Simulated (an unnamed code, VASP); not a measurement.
# Si2WN4 (WSi2N4 bilayer, AB) in two plane-wave programs, part 2 of 2

Wanted: the spread between two codes on one cell, functional and k mesh. The cell is taken from a series of runs on this material, whose earlier steps may have relaxed, scaled, displaced or heated it; both programs get it as it stands.

VASP 6.6.1 and the unnamed code.

So far: Starting point; VASP: single point, PBE with D3(BJ).

## Step 3: unnamed code: single point, PBE with D3(BJ)

Level of this step: the unnamed code beside VASP: Kohn-Sham DFT, plane waves, PBE with D3(BJ) (unnamed code).

The unnamed code runs on its default PAW (the set named soft_2) files.

The same cell, functional, mesh and smearing now go to the unnamed code, which takes its cutoff from its data sets.

Contents of input.yaml:

```yaml
crystal:
  lattice:
    - [2.8894549143, 0.0, 0.0]
    - [-1.4447274572, 2.5023413589, 0.0]
    - [0.0, 0.0, 35.0466550802]
  atoms:
    - { symbol: "N", position: [0.0, 0.0, 0.2568005414] }
    - { symbol: Si, position: [0.3333333333, 0.6666666667, 0.2717261916] }
    - { symbol: "N", position: [0.3333333333, 0.6666666667, 0.3217033145] }
    - { symbol: W, position: [0.0, 0.0, 0.3577619956] }
    - { symbol: "N", position: [0.3333333333, 0.6666666667, 0.393808657] }
    - { symbol: Si, position: [0.3333333333, 0.6666666667, 0.4437579445] }
    - { symbol: "N", position: [0.0, 0.0, 0.4585278694] }
    - { symbol: "N", position: [0.3333333333, 0.6666666667, 0.5414418799] }
    - { symbol: Si, position: [0.6666666667, 0.3333333333, 0.5562486116] }
    - { symbol: "N", position: [0.6666666667, 0.3333333333, 0.6061944167] }
    - { symbol: W, position: [0.3333333333, 0.6666666667, 0.6422368714] }
    - { symbol: "N", position: [0.6666666667, 0.3333333333, 0.6782967035] }
    - { symbol: Si, position: [0.6666666667, 0.3333333333, 0.7282737945] }
    - { symbol: "N", position: [0.3333333333, 0.6666666667, 0.7431994586] }
kpoints:
  mp_grid: { grid: [18, 18, 1] }
  band_path:
    path: [[0, 0, 0], [0.5, 0, 0], [0.33333333, 0.33333333, 0], [0, 0, 0]]
    npoints: 16
hamiltonian:
  xc: pbe
  dispersion: d3bj
scf:
  occupations: { method: fermi_dirac, width: 0.02585 }
  convergence: { dr2_threshold: 1.0e-10 }
efield:
  axis: 3
  dipole_correction: true
  ramp_position: 0.97
  ramp_width: 0.06
  amplitude: 0
output:
  dos: { projected: true, e_range: [-6, 5] }
  write_potential: true
  write_density: true
  volumetric_format: npy
  elf: true
```

Run with:

```bash
> dft run input.yaml --threads 4 --pin off --max-ram 8192MiB --backend cpu --events-out ev --progress --plain --runs-dir out
```

Numbers of over 12 decimals in the logs are rounded to 6 here.

Output:

```text
Engine: dft, x86_64-unknown-linux-gnu
Pseudopotentials: kind: paw
Pseudopotential: N, paw, valence charge 5, recommended cutoff 420 eV (normal), N.paw
Pseudopotential: Si, paw, valence charge 4, recommended cutoff 420 eV (normal), Si.paw
Pseudopotential: W, paw, valence charge 14, recommended cutoff 420 eV (normal), W.paw
Functional definition: PBE
  parameter kappa = 0.804
  parameter beta = 0.066725
  exchange = pbe_x(kappa = kappa, mu = beta*pi^2/3)
  correlation = pbe_c(beta = beta)
Crystal: 14 atoms, lattice volume = 253.401 Å³
Basis set: ecut = 420 eV, 4941 PW (Γ)
Bands: 56, of which v1, the nominal top of the filled ones, is band 42 counted from 1 (41 counted from 0)
Symmetry: 6 space group operations
Space group: P3m1 (ITA 156), of the structure as read, at distance tolerance 6.3e-5 Å
k-points: 37 of 324 (time reversal used)
Non-local potential: N, projectors of the file, l = 0: 2, l = 1: 2, l = 2: 1
Non-local potential: Si, projectors of the file, l = 0: 2, l = 1: 2, l = 2: 2
Non-local potential: W, projectors of the file, l = 0: 3, l = 1: 2, l = 2: 2, l = 3: 1
PAW form: soft (Blöchl's): semilocal exchange-correlation on the pseudo side does not see the compensation charge
PAW one-centre angular grid: N, 110 points (default); XC on 64 Gauss nodes
PAW one-centre angular grid: Si, 110 points (default); XC on 64 Gauss nodes
PAW one-centre angular grid: W, 590 points (default); XC on 64 Gauss nodes
Initial density: superposition of atomic densities (neutral atoms: chi_scale 0, normalization atom), corrected by the library's trained network
Initial wavefunctions: pseudopotential atomic-orbital guess
Functional: x = pbe(κ = 0.804, μ = 0.219515), c = pbe(β = 0.066725)
SCF iter   1: F=—  HF=-26401.415598 eV  |F-HF|=—  |Δ(HF+E_count)|=         —  Δρ=4.65e-3  dr2=6.27e-2  ethr=1.77e-3  p=0.001 e·Å  D=9.93e-4 V/Å  ΔV_dip=-0.03 eV  dr2_dipole=1.40e-4  V_vac-E_F(+/−)=4.01/4.05 eV  ⟨swp⟩=9.5  Hψ=11891  notcnv=0  defer=57
efield: sawtooth ramp at fractional position 0.9700 (set: `efield.ramp_position`, or a place that a band, a saddle search or an elastic batch's reference lends), width 0.0600; the density the first Hamiltonian is built on has a dipole p = 0.001 e·Å; the dipole correction subtracts the counter field D = 9.93e-4 V/Å, which shifts the + side's vacuum level by -0.03 eV against the − side's; the planar-averaged density in the ramp window peaks in size at 1.1e-5 e/Å³
preconditioner: auto → Resta (q_TF=auto, 2.270 Å⁻¹)  ε∞=3.4  [insulator: Δε(μ)=2.374 eV  Ē_g=12.331 eV  σ=0.026 eV  W_gap=1.00  n_scr=24 (ndim 8)  ℏωp=19.2 eV  f_vac=0.432  D(μ)=0.00/eV (n_scr^D=0)  ε∞_Penn≈3.4  vacuum switching on, ρ_ref=1.1e-2 e/Å³]
SCF iter   2: F=—  HF=-26401.414112 eV  |F-HF|=—  |Δ(HF+E_count)|=   1.49e-3  Δρ=2.54e-3  dr2=1.13e-2  ethr=7.47e-5  p=0.004 e·Å  D=3.06e-3 V/Å  ΔV_dip=-0.11 eV  dr2_dipole=1.40e-5  V_vac-E_F(+/−)=3.89/4.00 eV  ⟨swp⟩=3.7  Hψ=4109  notcnv=0  defer=310
SCF iter   3: F=—  HF=-26401.415799 eV  |F-HF|=—  |Δ(HF+E_count)|=   1.69e-3  Δρ=1.31e-3  dr2=4.63e-3  ethr=1.35e-5  p=0.005 e·Å  D=3.74e-3 V/Å  ΔV_dip=-0.13 eV  dr2_dipole=1.17e-6  V_vac-E_F(+/−)=3.99/4.12 eV  ⟨swp⟩=2.2  Hψ=3175  notcnv=0  defer=310
SCF iter   4: F=—  HF=-26401.416552 eV  |F-HF|=—  |Δ(HF+E_count)|=   7.53e-4  Δρ=3.96e-4  dr2=6.74e-4  ethr=5.51e-6  p=0.006 e·Å  D=4.09e-3 V/Å  ΔV_dip=-0.14 eV  dr2_dipole=9.09e-7  V_vac-E_F(+/−)=4.01/4.15 eV  ⟨swp⟩=2.4  Hψ=2999  notcnv=0  defer=310
SCF iter   5: F=—  HF=-26401.416542 eV  |F-HF|=—  |Δ(HF+E_count)|=   9.36e-6  Δρ=1.14e-4  dr2=3.95e-5  ethr=8.02e-7  p=0.006 e·Å  D=4.32e-3 V/Å  ΔV_dip=-0.15 eV  dr2_dipole=6.08e-8  V_vac-E_F(+/−)=4.04/4.19 eV  ⟨swp⟩=2.5  Hψ=3002  notcnv=0  defer=310
SCF iter   6: F=—  HF=-26401.416546 eV  |F-HF|=—  |Δ(HF+E_count)|=   3.78e-6  Δρ=5.70e-5  dr2=1.36e-5  ethr=4.71e-8  p=0.006 e·Å  D=4.24e-3 V/Å  ΔV_dip=-0.15 eV  dr2_dipole=4.36e-7  V_vac-E_F(+/−)=4.05/4.20 eV  ⟨swp⟩=2.7  Hψ=3794  notcnv=0  defer=310
SCF iter   7: F=—  HF=-26401.416534 eV  |F-HF|=—  |Δ(HF+E_count)|=   1.18e-5  Δρ=1.92e-5  dr2=1.38e-6  ethr=1.61e-8  p=0.006 e·Å  D=4.35e-3 V/Å  ΔV_dip=-0.15 eV  dr2_dipole=8.01e-8  V_vac-E_F(+/−)=4.05/4.21 eV  ⟨swp⟩=2.0  Hψ=2885  notcnv=0  defer=310
SCF iter   8: F=—  HF=-26401.416648 eV  |F-HF|=—  |Δ(HF+E_count)|=   1.14e-4  Δρ=7.97e-6  dr2=2.24e-7  ethr=1.64e-9  p=0.006 e·Å  D=4.30e-3 V/Å  ΔV_dip=-0.15 eV  dr2_dipole=2.81e-8  V_vac-E_F(+/−)=4.06/4.21 eV  ⟨swp⟩=2.3  Hψ=3209  notcnv=0  defer=310
SCF iter   9: F=—  HF=-26401.416648 eV  |F-HF|=—  |Δ(HF+E_count)|=   3.18e-8  Δρ=4.81e-6  dr2=9.09e-8  ethr=2.67e-10  p=0.006 e·Å  D=4.34e-3 V/Å  ΔV_dip=-0.15 eV  dr2_dipole=1.13e-8  V_vac-E_F(+/−)=4.06/4.21 eV  ⟨swp⟩=2.2  Hψ=2973  notcnv=0  defer=310
SCF iter  10: F=—  HF=-26401.416648 eV  |F-HF|=—  |Δ(HF+E_count)|=   9.58e-9  Δρ=1.10e-6  dr2=3.05e-9  ethr=1.08e-10  p=0.006 e·Å  D=4.32e-3 V/Å  ΔV_dip=-0.15 eV  dr2_dipole=4.80e-15  V_vac-E_F(+/−)=4.06/4.21 eV  ⟨swp⟩=2.3  Hψ=2859  notcnv=0  defer=310
SCF iter  11: F=—  HF=-26401.416648 eV  |F-HF|=—  |Δ(HF+E_count)|=   1.22e-9  Δρ=4.49e-7  dr2=4.70e-10  ethr=3.63e-12  p=0.006 e·Å  D=4.32e-3 V/Å  ΔV_dip=-0.15 eV  dr2_dipole=5.30e-12  V_vac-E_F(+/−)=4.06/4.21 eV  ⟨swp⟩=3.0  Hψ=3462  notcnv=0  defer=310
SCF iter  12: F=—  HF=-26401.416648 eV  |F-HF|=—  |Δ(HF+E_count)|=  2.55e-10  Δρ=1.86e-7  dr2=1.03e-10  ethr=1.00e-12  p=0.006 e·Å  D=4.32e-3 V/Å  ΔV_dip=-0.15 eV  dr2_dipole=4.31e-13  V_vac-E_F(+/−)=4.06/4.21 eV  ⟨swp⟩=16.7  Hψ=9145  notcnv=0
SCF iter  13: F=-26401.416648 eV  HF=-26401.416648 eV  |F-HF|=4.73e-11  |Δ(HF+E_count)|=  5.09e-11  Δρ=7.50e-8  dr2=2.84e-11  ethr=1.00e-12  p=0.006 e·Å  D=4.32e-3 V/Å  ΔV_dip=-0.15 eV  dr2_dipole=2.31e-13  V_vac-E_F(+/−)=4.06/4.21 eV  ⟨swp⟩=2.1  Hψ=3481  notcnv=0
SCF 1 converged in 13 iterations: F = -26401.416648 eV  dr2 = 2.84e-11
  greatest PAW one-centre occupation: 1.000 electrons in one spin orbital (limit 2), on the W atom at site 3 (counted from 0), in its partial waves of l = 0
NSCF: frozen V_eff on 49 k-points
efield: sawtooth ramp at fractional position 0.9700 (kept from the solve that this one continues, or follows in the run), width 0.0600; the density the first Hamiltonian is built on has a dipole p = 0.006 e·Å; the dipole correction subtracts the counter field D = 4.32e-3 V/Å, which shifts the + side's vacuum level by -0.15 eV against the − side's; the planar-averaged density in the ramp window peaks in size at 5.8e-7 e/Å³
WARN: The output density's exchange-correlation potential varies sharply where the density is thin. Do not read a vacuum level from v_tot or v_xc, or from such a field of the output density. On a cell that repeats whose density bears no net charge and no dipole along the vacuum's axis use v_es (v_loc + v_h of the components); under efield.dipole_correction with no amplitude use v_es + v_field, which holds any externa [...]
SCF converged after 13 iterations
Free energy (F): -26401.416648 eV
Harris-Foulkes:  -26401.416648 eV  (|F-HF|=4.73e-11)
Internal energy: -26401.416648 eV  (E = F + TS)
E sigma→0 (E₀):  -26401.416648 eV
Fermi energy:    5.972746 eV
Dipole field:    D = 0.004325 V/Å  (p = 0.006057 e·Å, saw-weighted, corrected)
Work function:   Φ+ = 4.0569 eV   Φ− = 4.2086 eV
Levels:          The Fermi level and band energies are counted from a zero that moves with the ramp; work functions are not
--- Per-component energies (eV) ---
  E_band       = -875.989343
  E_kinetic    = 2153.973441
  E_local      = -113949.789986  (includes V_loc(G=0)·N_el)
  E_nonlocal   = 459.516628
  E_hartree    = 56083.976412
  E_xc         = -1247.532035
  E_vxc        = -1292.113813  (∫ρ·V_xc dr)
  E_paw        = -20196.658286  (= ΣΔE_a)
  E_vpaw       = -415.528650  (= ΣTr[D̂ρ^β])
  E_aug_tail   = 0.000713  (compensation charges beyond the density's cutoff)
  E_efield     = 0.000013  (sawtooth field / dipole correction)
  E_vefield    = 0.000045  (∫n·V_field dr)
  E_ewald      = 50299.053353
  E_disp       = -3.956899  (pairwise vdW)
  E_smearing   = -0.000000  (= −TS)
  E_closure    = 0.000000  (closes the sum)
  Σ components = -26401.416648   (vs F -26401.416648, Δ=0.00e0)
--- Band table (eV; the first three rows and the last of 37) ---
  k-point 0: bands = [... 38 lower, 2.3579, 2.5545, 4.6865, 4.8624, 7.8045, 7.8045, 7.9554, 7.9554, ... 10 higher]
  k-point 1: bands = [... 38 lower, 2.3633, 2.6185, 4.6573, 4.8240, 7.6798, 7.8034, 7.8341, 7.9544, ... 10 higher]
  k-point 2: bands = [... 38 lower, 2.3935, 2.6454, 4.5058, 4.6599, 7.5336, 7.7034, 7.8064, 7.9575, ... 10 higher]
  k-point 36: bands = [... 38 lower, 3.0572, 3.2064, 4.3790, 4.5293, 7.1530, 7.3051, 8.1569, 8.2869, ... 10 higher]
```

Run time: 52 s. Hardware: 4 threads of Intel Xeon at 2.50GHz (Skylake/Cascade Lake), shared host; peak memory 1 GiB.

Reading the cycles: dr2 is the Hartree energy of the density residual (eV), the measure of convergence; HF is the Harris–Foulkes estimate of the energy, which meets the free energy F at convergence.

## Step 4: Side by side

Known differences besides the potentials themselves: the data sets hold 84 valence electrons in the unnamed code (on its default PAW (the set named soft_2) files) and 68 in VASP; the cutoff is 420 eV in the unnamed code and 520 eV in VASP. Total energies have different zeros and are not compared.

Compared:

```csv
quantity,unnamed code,VASP,difference
gap on the k mesh (eV),2.231,2.246,-0.016
```

A gap on the mesh is an upper bound, since the band edges may lie between its points; neither run holds spin-orbit coupling, which can move the band edges of a compound of W. Where the cell holds vacuum, a pressure given here is an average over it and none of the material.

## Step 5: What came out

```
difference in gap on the k mesh (single point, PBE with D3(BJ)) : -0.016 eV
```

**Reading.** The difference in gap on the k mesh is -0.016 eV (single point, PBE with D3(BJ)), within the 0.08 eV picked in this series as the mark of a large difference. The data sets hold unlike numbers of valence electrons (84 in the unnamed code and 68 in VASP), so part of the differences may come from the potentials. Such differences can come from data sets, numerical settings and the points named under the comparisons, not from the functional's error against experiment.

[Lines on the potential files, build, host, timing and source positions are cut from VASP's logs without a mark.]

[Logs are printed without paths, hosts, clocks, repeated set-up lines and the standing remarks that a program may print on its own settings, such as how far it seeks lower states.]

[Hosts, paths, dates, database ids (printed as entryN), source tags and the programs' standing remarks are cut or masked in the printed files.]

[VASP runs that did not converge can be left out without a line of their own.]
